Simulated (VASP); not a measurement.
VASP runs on CdPt3 (space group Cmmm) share one base input (PBEsol GGA, plane waves, VASP's PBE PAW potentials (set 64)) and change the settings named in each case.

### INCAR
```
SYSTEM = CdPt3
PREC = Accurate; ENCUT = 300; LREAL = .False.
LASPH = .True.
EDIFF = 1E-6; NELM = 100; ALGO = Normal
LMAXMIX = 6
ISMEAR = -1; SIGMA = 0.05
GGA = PS
ISIF = 2
LWAVE = .False.; LCHARG = .False.
```

File POSCAR:
```
CdPt3
4.87650
  0.5917615093  -0.8061129909   0.0000000000
  0.5917615093   0.8061129909   0.0000000000
  0.0000000000   0.0000000000   0.5812960115
Cd Pt
1 3
Cartesian
  0.0000000000   0.0000000000   0.0000000000
  0.5917615093   0.0000000000   0.0000000000
  0.2958807546   0.4030564954   0.2906480057
  0.2958807546  -0.4030564954   0.2906480057
```

### KPOINTS
```
Automatic
0
G
5 5 8
0 0 0
```

POTCAR, in this order: Cd Pt (PBE.64 set). Program: vasp_std.

```json
[
 {"change": "base run", "E(σ→0) (eV/atom)": "-5.7144", "pressure (GPa)": "-5.39", "−TS (eV)": "-0.0179"},
 {"change": "GGA removed, POTCAR Cd Pt (LDA.64 set)", "E(σ→0) (eV/atom)": "-6.1984", "pressure (GPa)": "-9.63", "−TS (eV)": "-0.0183"},
 {"change": "GGA_COMPAT = .FALSE., LNONCOLLINEAR = .TRUE., LSORBIT = .TRUE., MAGMOM = 0.0 0.0 0.0 0.0 0.0 0.0 0.0 0.0 0.0 0.0 0.0 0.0, program vasp_ncl", "E(σ→0) (eV/atom)": "-5.9900", "pressure (GPa)": "-5.12", "−TS (eV)": "-0.0242"},
 {"change": "KPOINTS 1×1×1 Γ-centred mesh", "E(σ→0) (eV/atom)": "-4.8552", "pressure (GPa)": "3.32", "−TS (eV)": "-0.1998"}
]
```
 Energies of different potentials or functionals have different zeros. At this cut-off the stress carries a Pulay error, which pulls relaxed volumes low.

The structure comes from a computed database's CdPt3 entry (Cmmm); how it stands against other phases isn't given here. The cell was not relaxed at this level, and it may have been scaled.
